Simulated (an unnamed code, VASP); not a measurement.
# Cross-check of CrO2 between VASP and the unnamed code

Aim: how closely do two programs agree when they are given the same cell, functional and k mesh? The cell is taken from a series of runs on this material, whose earlier steps may have relaxed, scaled, displaced or heated it; both programs get it as it stands.

Program: the unnamed code. Level of theory: plane waves, with VASP 6.6.1 beside it; LDA, DFT+U. Results are calculated unless marked as measured.

### Step 1. The starting structure

The cell holds 3 atoms: 1 Cr and 2 O. Cell: a = 2.569 Å, b = 2.569 Å, c = 28.700 Å, α = 90.0°, β = 90.0°, γ = 120.0°. Vacuum lies along c.

As a file:

```
Cr O
1.0
     2.56909    0.00000    0.00000
    -1.28454    2.22489    0.00000
     0.00000    0.00000   28.70000
Cr O
1 2
Direct
  0.33333 0.66667 0.34843
  0.66667 0.33333 0.38807
  0.66667 0.33333 0.30879
```

### Step 2. VASP: zone-centre phonons, LDA, DFT+U

Second derivatives magnify differences that forces hide, and they need a tight electronic threshold.

Lines of VASP's logs that name or quote its potential files are left out.

The input, INCAR:

```
SYSTEM = CrO2
PREC = Accurate
ENCUT = 600
EDIFF = 1E-08
NELM = 200
ISMEAR = 0
SIGMA = 0.01
LREAL = .FALSE.
ALGO = Normal
GGA = PW92
NBANDS = 18
LDAU = .TRUE.
LDAUTYPE = 2
LDAUL = 2 -1
LDAUU = 3.7 0
LDAUJ = 0 0
LDAUPRINT = 1
LASPH = .TRUE.
LMAXMIX = 4
LORBIT = 11
LWAVE = .FALSE.
LCHARG = .FALSE.
ISIF = 2
IBRION = 6
NFREE = 2
POTIM = 0.015
NSW = 1
GGA_COMPAT = .FALSE.
EFERMI = MIDGAP
NELMDL = -8
KPAR = 2
```

The input, POSCAR:

```
CrO2
1.0
    2.5690863727      0.0000000000      0.0000000000
   -1.2845431863      2.2248940632      0.0000000000
    0.0000000000      0.0000000000     28.7000000000
Cr O
1 2
Direct
    0.3333333333      0.6666666667      0.3484320557
    0.6666666666      0.3333333334      0.3880714752
    0.6666666666      0.3333333334      0.3087926362
```

The input, KPOINTS:

```
Automatic mesh
0
Gamma
18 18 1
0 0 0
```

PAW data sets: Cr_pv and O (LDA family, release 64).

Launch:

```console
mpirun -np 2 vasp_std
```

Numbers of over 12 decimals in the logs are rounded to 6 here.

What it wrote:

```text
[banner, memory and clock lines left out]
running    2 mpi-ranks, on    1 nodes
 distrk:  each k-point on    1 cores,    2 groups
 distr:  one band on    1 cores,    1 groups

 POSCAR found type information on POSCAR CrO
 POSCAR found :  2 types and       3 ions
|                                                                             |
|               ----> ADVICE to this user running VASP <----                  |
|                                                                             |
|     You enforced a specific xc type in the INCAR file but a different       |
|     [... a line on the potential file left out ...]
|     I HOPE YOU KNOW WHAT YOU ARE DOING!                                     |
|                                                                             |

 LDA part: xc-table for (Slater(with rela. corr.)+PW92), standard interpolation
 POSCAR, INCAR and KPOINTS ok, starting setup
 FFT: planning ... GRIDC
 FFT: planning ... GRID_SOFT
 FFT: planning ... GRID
 WAVECAR not read
 entering main loop
       N       E                     dE             d eps       ncg     rms          rms(c)
DAV:   1     0.227919412093E+03    0.22792E+03   -0.13312E+04  1660   0.120E+03
DAV:   2    -0.873341084634E+01   -0.23665E+03   -0.23125E+03  1830   0.307E+02
DAV:   3    -0.303647204690E+02   -0.21631E+02   -0.21565E+02  1478   0.104E+02
DAV:   4    -0.307310943516E+02   -0.36637E+00   -0.36607E+00  1602   0.149E+01
DAV:   5    -0.307407119376E+02   -0.96176E-02   -0.95800E-02  1884   0.206E+00
DAV:   6    -0.307409345171E+02   -0.22258E-03   -0.22218E-03  1760   0.248E-01
DAV:   7    -0.307409380905E+02   -0.35735E-05   -0.35715E-05  1774   0.277E-02
DAV:   8    -0.307409381147E+02   -0.24142E-07   -0.24121E-07  1722   0.279E-03    0.280E+01
DAV:   9    -0.316413052312E+02   -0.90037E+00   -0.15181E+02  1748   0.105E+02    0.350E+01
DAV:  10    -0.250352641776E+02    0.66060E+01   -0.14210E+02  1702   0.115E+02    0.129E+01
DAV:  11    -0.231068392577E+02    0.19284E+01   -0.84656E+00  1452   0.287E+01    0.388E+00
DAV:  12    -0.230169502242E+02    0.89889E-01   -0.54015E-01  1446   0.569E+00    0.208E+00
DAV:  13    -0.229736834110E+02    0.43267E-01   -0.16259E-01  1728   0.378E+00    0.730E-01
DAV:  14    -0.229720323849E+02    0.16510E-02   -0.30720E-02  1508   0.168E+00    0.522E-01
[...]
DAV:  25    -0.229711320205E+02   -0.80588E-05   -0.48979E-07  1448   0.477E-03    0.163E-03
DAV:  26    -0.229711354927E+02   -0.34721E-05   -0.15607E-07  1498   0.171E-03    0.507E-04
DAV:  27    -0.229711369143E+02   -0.14217E-05   -0.33400E-08  1382   0.855E-04    0.416E-04
DAV:  28    -0.229711375908E+02   -0.67645E-06   -0.15168E-08  1186   0.921E-04    0.234E-04
DAV:  29    -0.229711379287E+02   -0.33790E-06   -0.97077E-09  1082   0.772E-04    0.189E-04
DAV:  30    -0.229711380234E+02   -0.94709E-07   -0.47681E-09   970   0.706E-04    0.132E-04
DAV:  31    -0.229711380400E+02   -0.16577E-07   -0.28533E-10   868   0.147E-04    0.609E-05
DAV:  32    -0.229711380487E+02   -0.87261E-08   -0.30659E-10   832   0.130E-04
   1 F= -.22971138E+02 E0= -.22971138E+02  d E =0.000000E+00
[...]
5 F= -.22965364E+02 E0= -.22965364E+02  d E =0.000000E+00
[...]
6 F= -.22969560E+02 E0= -.22969560E+02  d E =0.000000E+00
[...]
7 F= -.22969560E+02 E0= -.22969560E+02  d E =0.000000E+00
[...]
8 F= -.22973131E+02 E0= -.22973131E+02  d E =0.000000E+00
 Finite differences progress:
  Degree of freedom:   4/  4
  Displacement:        1/  2
  Total:               7/  8
 bond charge predicted
       N       E                     dE             d eps       ncg     rms          rms(c)
DAV:   1    -0.229594286748E+02    0.13702E-01   -0.49703E+00  1332   0.159E+01    0.713E-01
DAV:   2    -0.229632327214E+02   -0.38040E-02   -0.68289E-02  1454   0.228E+00    0.357E-01
DAV:   3    -0.229634902797E+02   -0.25756E-03   -0.26582E-02  1472   0.171E+00    0.489E-01
DAV:   4    -0.229623640266E+02    0.11263E-02   -0.72338E-03  1646   0.827E-01    0.151E-01
DAV:   5    -0.229622578495E+02    0.10618E-03   -0.29150E-03  1918   0.492E-01    0.807E-02
DAV:   6    -0.229622066542E+02    0.51195E-04   -0.42621E-04  1470   0.194E-01    0.288E-02
DAV:   7    -0.229622044324E+02    0.22218E-05   -0.84832E-05  1466   0.791E-02    0.777E-03
DAV:   8    -0.229622075825E+02   -0.31501E-05   -0.43015E-06  1558   0.187E-02    0.376E-03
DAV:   9    -0.229622098911E+02   -0.23086E-05   -0.92593E-07  1428   0.907E-03    0.155E-03
DAV:  10    -0.229622126163E+02   -0.27252E-05   -0.19372E-07  1438   0.311E-03    0.684E-04
DAV:  11    -0.229622147228E+02   -0.21065E-05   -0.11882E-07  1458   0.186E-03    0.433E-04
DAV:  12    -0.229622168131E+02   -0.20904E-05   -0.99105E-08  1462   0.142E-03    0.218E-04
DAV:  13    -0.229622179751E+02   -0.11619E-05   -0.62930E-08  1448   0.897E-04    0.145E-04
DAV:  14    -0.229622184473E+02   -0.47222E-06   -0.79090E-09  1086   0.355E-04    0.598E-05
DAV:  15    -0.229622187604E+02   -0.31310E-06   -0.34480E-09  1022   0.262E-04    0.570E-05
DAV:  16    -0.229622188826E+02   -0.12219E-06   -0.90829E-10   960   0.139E-04    0.202E-05
DAV:  17    -0.229622189202E+02   -0.37686E-07   -0.22703E-10   868   0.777E-05    0.170E-05
DAV:  18    -0.229622189604E+02   -0.40156E-07   -0.20628E-10   850   0.848E-05    0.118E-05
DAV:  19    -0.229622189670E+02   -0.66020E-08    0.19680E-11   854   0.349E-05
   9 F= -.22962219E+02 E0= -.22962219E+02  d E =-.121565-129
 Finite differences progress:
  Degree of freedom:   4/  4
  Displacement:        2/  2
  Total:               8/  8
```

Parts of OUTCAR (step 2):

```text
ion  position               nearest neighbor table
   1  0.333  0.667  0.348-   2 1.87   3 1.87   2 1.87   3 1.87   2 1.87   3 1.87
   2  0.667  0.333  0.388-   1 1.87   1 1.87   1 1.87
   3  0.667  0.333  0.309-   1 1.87   1 1.87   1 1.87

  LATTYP: Found a hexagonal cell.
 ALAT       =     2.5690863727
 C/A-ratio  =    11.1712865340

 Subroutine GETGRP returns: Found 12 space group operations
 (whereof  6 operations were pure point group operations)

The static configuration has the point symmetry C_3v.
 The point group associated with its full space group is D_3h.

 Found     37 irreducible k-points:

   k-points           NKPTS =     37   k-points in BZ     NKDIM =     37   number of bands    NBANDS=     18

   dimension x,y,z NGX =    24 NGY =   24 NGZ =  240
   dimension x,y,z NGXF=    48 NGYF=   48 NGZF=  480

   ENCUT  =  600.0 eV  44.10 Ry    6.64 a.u.   5.13  5.13 57.32*2*pi/ulx,y,z

   NELECT =      24.0000    total number of electrons

 k-points in reciprocal lattice and weights: Automatic mesh
   0.00000000  0.00000000  0.00000000       0.003
   0.05555556  0.00000000  0.00000000       0.019
   0.11111111  0.00000000  0.00000000       0.019
   0.16666667  0.00000000  0.00000000       0.019
   0.22222222  0.00000000  0.00000000       0.019
   0.27777778  0.00000000  0.00000000       0.019
   0.33333333  0.00000000  0.00000000       0.019
   0.38888889  0.00000000  0.00000000       0.019
   0.44444444  0.00000000  0.00000000       0.019
[...]
0.33333333  0.27777778  0.00000000       0.037
   0.33333333  0.33333333  0.00000000       0.006

atom =   1  type =  1  l = 2

 onsite density matrix

spin component  1

  0.4586  0.0000 -0.0000 -0.0009  0.0000
  0.0000  0.3912  0.0000  0.0000 -0.0009
 -0.0000  0.0000  0.5320  0.0000 -0.0000
 -0.0009  0.0000  0.0000  0.3912 -0.0000
  0.0000 -0.0009 -0.0000 -0.0000  0.4586

spin component  2

 occupancies and eigenvectors

  o =  0.3912  v = -0.0039  0.9566  0.0000 -0.2909  0.0130  0.0000  0.0000  0.0000  0.0000  0.0000      0.0000  0.0000  0.0000  0.0000  0.0000  0.0000  0.0000  0.0000  0.0000  0.0000
  o =  0.3912  v =  0.0000  0.0000  0.0000  0.0000  0.0000 -0.0039  0.9566  0.0000 -0.2909  0.0130      0.0000  0.0000  0.0000  0.0000  0.0000  0.0000  0.0000  0.0000  0.0000  0.0000
  o =  0.3912  v =  0.0000  0.0000  0.0000  0.0000  0.0000 -0.0130 -0.2909 -0.0000 -0.9566 -0.0039      0.0000  0.0000  0.0000  0.0000  0.0000  0.0000  0.0000  0.0000  0.0000  0.0000
  o =  0.3912  v = -0.0130 -0.2909 -0.0000 -0.9566 -0.0039  0.0000  0.0000  0.0000  0.0000  0.0000      0.0000  0.0000  0.0000  0.0000  0.0000  0.0000  0.0000  0.0000  0.0000  0.0000
  o =  0.4586  v = -0.4425 -0.0122  0.0000  0.0060  0.8967  0.0000  0.0000  0.0000  0.0000  0.0000      0.0000  0.0000  0.0000  0.0000  0.0000  0.0000  0.0000  0.0000  0.0000  0.0000
  o =  0.4586  v =  0.0000  0.0000  0.0000  0.0000  0.0000 -0.4425 -0.0122  0.0000  0.0060  0.8967      0.0000  0.0000  0.0000  0.0000  0.0000  0.0000  0.0000  0.0000  0.0000  0.0000
  o =  0.4586  v =  0.8967 -0.0060  0.0000 -0.0122  0.4425  0.0000  0.0000  0.0000  0.0000  0.0000      0.0000  0.0000  0.0000  0.0000  0.0000  0.0000  0.0000  0.0000  0.0000  0.0000
  o =  0.4586  v =  0.0000  0.0000  0.0000  0.0000  0.0000  0.8967 -0.0060  0.0000 -0.0122  0.4425      0.0000  0.0000  0.0000  0.0000  0.0000  0.0000  0.0000  0.0000  0.0000  0.0000
  o =  0.5320  v =  0.0000 -0.0000 -1.0000 -0.0000  0.0000  0.0000  0.0000  0.0000  0.0000  0.0000      0.0000  0.0000  0.0000  0.0000  0.0000  0.0000  0.0000  0.0000  0.0000  0.0000
  o =  0.5320  v =  0.0000  0.0000  0.0000  0.0000  0.0000  0.0000 -0.0000 -1.0000 -0.0000  0.0000      0.0000  0.0000  0.0000  0.0000  0.0000  0.0000  0.0000  0.0000  0.0000  0.0000

 average (electrostatic) potential at core
       1 -83.9781       2 -82.4319       3 -82.3948

 E-fermi :  -5.2751

 k-point     1 :       0.0000    0.0000    0.0000
  band No.  band energies     occupation
    ...
      8     -10.2827      2.00000
      9      -8.7041      2.00000
     10      -8.7041      2.00000
     11      -8.0625      2.00000
     12      -5.4452      2.00000
     13      -3.5218      0.00000
     14      -3.5218      0.00000
     15      -3.3846      0.00000
     16      -3.3846      0.00000
     17      -1.5223      0.00000
    ...

 k-point     2 :       0.0556    0.0000    0.0000
  band No.  band energies     occupation
    ...
      8     -10.2320      2.00000
      9      -8.9245      2.00000
     10      -8.7746      2.00000
     11      -7.9013      2.00000
     12      -5.5072      2.00000
     13      -3.5526      0.00000
     14      -3.5477      0.00000
     15      -3.4149      0.00000
     16      -3.3178      0.00000
     17      -1.5220      0.00000
    ...

 k-point     3 :       0.1111    0.0000    0.0000
  band No.  band energies     occupation
    ...
      8     -10.0851      2.00000
      9      -9.3321      2.00000
     10      -8.9672      2.00000
     11      -7.6859      2.00000
     12      -5.7083      2.00000
     13      -3.6255      0.00000
     14      -3.6079      0.00000
     15      -3.4608      0.00000
     16      -3.1313      0.00000
     17      -1.5214      0.00000
    ...

 k-point     4 :       0.1667    0.0000    0.0000
  band No.  band energies     occupation
    ...
      8      -9.8581      2.00000
      9      -9.7812      2.00000
     10      -9.2364      2.00000
     11      -7.5838      2.00000
     12      -6.0474      2.00000
     13      -3.7412      0.00000
     14      -3.6361      0.00000
     15      -3.4320      0.00000
     16      -2.8704      0.00000
     17      -1.5207      0.00000
    ...

 k-point     5 :       0.2222    0.0000    0.0000
  band No.  band energies     occupation
    ...
      8     -10.2382      2.00000
      9      -9.6117      2.00000
     10      -9.4978      2.00000
     11      -7.6076      2.00000
     12      -6.4545      2.00000
     13      -3.8739      0.00000
     14      -3.6393      0.00000
     15      -3.2788      0.00000
     16      -2.5848      0.00000
     17      -1.5201      0.00000
    ...

 k-point     6 :       0.2778    0.0000    0.0000
  band No.  band energies     occupation
    ...
      8     -10.6800      2.00000
      9      -9.8394      2.00000
     10      -9.2509      2.00000
     11      -7.7042      2.00000
     12      -6.8046      2.00000
     13      -4.0023      0.00000
     14      -3.6538      0.00000
     15      -3.0292      0.00000
     16      -2.3142      0.00000
     17      -1.5196      0.00000
    ...

  Total        0.8510548      0.8510548      1.3390348      0.0000000      0.0000000     -0.0000000
  in kB        8.3118595      8.3118595     13.0777343      0.0000000      0.0000000     -0.0000000
  external PRESSURE =       9.9004844 kB  Pullay stress =       0.0000000 kB

  energy-cutoff  :      600.00
  volume of cell :      164.05
      direct lattice vectors                 reciprocal lattice vectors
     2.569086373  0.000000000  0.000000000     0.389243433  0.224729801  0.000000000
    -1.284543186  2.224894063  0.000000000     0.000000000  0.449459602  0.000000000
     0.000000000  0.000000000 28.700000000     0.000000000  0.000000000  0.034843206

 POSITION                                       TOTAL-FORCE (eV/Angst)
 -----------------------------------------------------------------------------------
     -0.00000      1.48326     10.00000        -0.000000      0.000000     -0.389969
      1.28454      0.74163     11.12265         0.000000     -0.000000      0.830565
      1.28454      0.74163      8.86235         0.000000      0.000000     -0.440595
 -----------------------------------------------------------------------------------
    total drift:                                0.000001     -0.000000      0.000767

  FREE ENERGIE OF THE ION-ELECTRON SYSTEM (eV)
  ---------------------------------------------------
  free  energy   TOTEN  =       -22.9622189670 eV

  energy  without entropy=      -22.9622189670  energy(sigma->0) =      -22.96221897

 Eigenvectors and eigenvalues of the dynamical matrix
 ----------------------------------------------------

   1 f  =   25.147222 THz   158.004656 2PiTHz  838.821037 cm-1   104.000507 meV
             X         Y         Z           dx          dy          dz
     -0.000000  1.483263 10.000000     0.000000   -0.000000   -0.617196
      1.284543  0.741631 11.137651    -0.000000    0.000000    0.556358
      1.284543  0.741631  8.862349    -0.000000    0.000000    0.556358

   2 f  =   23.428686 THz   147.206776 2PiTHz  781.496845 cm-1    96.893216 meV
             X         Y         Z           dx          dy          dz
     -0.000000  1.483263 10.000000     0.000000   -0.000000    0.000000
      1.284543  0.741631 11.137651    -0.000000    0.000000    0.707107
      1.284543  0.741631  8.862349    -0.000000    0.000000   -0.707107

   3 f  =   18.445655 THz   115.897468 2PiTHz  615.280818 cm-1    76.285065 meV
             X         Y         Z           dx          dy          dz
     -0.000000  1.483263 10.000000     0.590365    0.179511    0.000000
      1.284543  0.741631 11.137651    -0.532371   -0.161877    0.000000
      1.284543  0.741631  8.862349    -0.532371   -0.161877    0.000000

   4 f  =   18.445655 THz   115.897468 2PiTHz  615.280818 cm-1    76.285065 meV
             X         Y         Z           dx          dy          dz
     -0.000000  1.483263 10.000000     0.179511   -0.590365   -0.000000
      1.284543  0.741631 11.137651    -0.161877    0.532371   -0.000000
      1.284543  0.741631  8.862349    -0.161877    0.532371   -0.000000

   5 f  =   14.757834 THz    92.726204 2PiTHz  492.268346 cm-1    61.033469 meV
             X         Y         Z           dx          dy          dz
     -0.000000  1.483263 10.000000    -0.000000   -0.000000   -0.000000
      1.284543  0.741631 11.137651    -0.676524   -0.205707   -0.000000
      1.284543  0.741631  8.862349     0.676524    0.205707   -0.000000

   6 f  =   14.757834 THz    92.726204 2PiTHz  492.268346 cm-1    61.033469 meV
             X         Y         Z           dx          dy          dz
     -0.000000  1.483263 10.000000     0.000000   -0.000000    0.000000
      1.284543  0.741631 11.137651    -0.205707    0.676524    0.000000
      1.284543  0.741631  8.862349     0.205707   -0.676524    0.000000

   7 f/i=    0.001013 THz     0.006363 2PiTHz    0.033781 cm-1     0.004188 meV
             X         Y         Z           dx          dy          dz
     -0.000000  1.483263 10.000000     0.000000    0.000000   -0.786809
      1.284543  0.741631 11.137651     0.000000    0.000000   -0.436424
      1.284543  0.741631  8.862349     0.000000    0.000000   -0.436424

   8 f/i=    0.004103 THz     0.025777 2PiTHz    0.136846 cm-1     0.016967 meV
             X         Y         Z           dx          dy          dz
     -0.000000  1.483263 10.000000    -0.113605    0.778678    0.000000
      1.284543  0.741631 11.137651    -0.062990    0.431752    0.000000
      1.284543  0.741631  8.862349    -0.062990    0.431752    0.000000

   9 f/i=    0.004103 THz     0.025777 2PiTHz    0.136846 cm-1     0.016967 meV
             X         Y         Z           dx          dy          dz
     -0.000000  1.483263 10.000000    -0.778678   -0.113605   -0.000000
      1.284543  0.741631 11.137651    -0.431752   -0.062990   -0.000000
      1.284543  0.741631  8.862349    -0.431752   -0.062990   -0.000000

 ELASTIC MODULI CONTR FROM IONIC RELAXATION (kBar)
 Direction    XX          YY          ZZ          XY          YZ          ZX
 --------------------------------------------------------------------------------
 XX         -63.7860    -48.8936   -223.9415     -0.0000     -0.0000      0.0000
 YY         -48.8936    -63.7860   -223.9415     -0.0000     -0.0000     -0.0000
 ZZ        -223.9415   -223.9415   -890.1309     -0.0000     -0.0000      0.0000
 XY          -0.0000     -0.0000     -0.0000     -7.4462     -0.0000     -0.0000
 YZ          -0.0000     -0.0000     -0.0000     -0.0000   -359.8196     -0.0000
 ZX           0.0000     -0.0000      0.0000     -0.0000     -0.0000   -359.8207
 --------------------------------------------------------------------------------

 total charge
# of ion       s       p       d       tot
------------------------------------------
    1        0.404   6.590   4.411  11.405
    2        1.586   3.390   0.000   4.976
    3        1.586   3.390   0.000   4.976
--------------------------------------------------
tot          3.576  13.371   4.411  21.357
```

This run has no spin polarisation, so a moment on Cr, if there is one, isn't seen. The last energy, forces, stress and levels in OUTCAR belong to the last displaced cell, not to the cell of POSCAR.

Levels, forces or a CONTCAR printed for this step are those of its last displaced cell, not of the structure at rest.

(Part 1 of 2 ends here.)

[Lines on the potential files, build, host, timing and source positions are cut from VASP's logs without a mark.]

[Logs are printed without paths, hosts, clocks, repeated set-up lines and the standing remarks that a program may print on its own settings, such as how far it seeks lower states.]

[Hosts, paths, dates, database ids (printed as entryN), source tags and the programs' standing remarks are cut or masked in the printed files.]

[VASP runs that did not converge can be left out without a line of their own.]
